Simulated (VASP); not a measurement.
Runs of VASP 6.6.1 on W2CO2. The cell holds a slab with vacuum, 5 atoms: a = 3.097 Å, b = 3.097 Å, c = 34.000 Å, α = 90.00°, β = 90.00°, γ = 120.00°. The cell was built by a generator and needn't be a form met in nature.

| cell | further INCAR settings | gap on the mesh (eV) | largest force (eV/Å) | work function (eV) |
| --- | --- | --- | --- | --- |
| biaxial strain -0.040, atoms relaxed | ALGO = Fast; EDIFF = 1e-06; NBANDS = 30 | none | (a) | - |
| P-3m1, 56.48 Å³/atom | ALGO = Fast; EDIFF = 1e-06; NBANDS = 30 | none | 0.09 | - |
| P-3m1, 56.39 Å³/atom | ALGO = Fast; EDIFF = 1e-06; NBANDS = 30 | none | 0.10 | 5.91 |
| P-3m1, 56.39 Å³/atom | ALGO = Fast; EDIFF = 1e-07; NBANDS = 30 | none | 0.10 | 5.91 |

Alike in all rows: task single point; level PBE+D3(BJ); potentials or basis VASP PAW PBE potentials, release 64 (W_sv, C, O); no spin polarisation; k mesh 15 × 15 × 1; cutoff (eV) 520; smearing gaussian 0.1 eV.

Question: Estimate the missing entries.

Answer: (a) 0.13.

A k mesh can miss the band edges, and the runs leave out spin-orbit coupling on W.

A gap of «none» marks a metal or a gap under the smearing width.

Timing: 4 timed runs behind this (PBE+D3(BJ) single point; inputs of 5 atoms) took 4.7 to 5.5 min of wall time each, on one MPI rank of Intel Xeon Platinum 8375C (Ice Lake). Launch command: `mpirun -np 1 vasp_std > vasp.out`. The hosts were shared with other jobs.
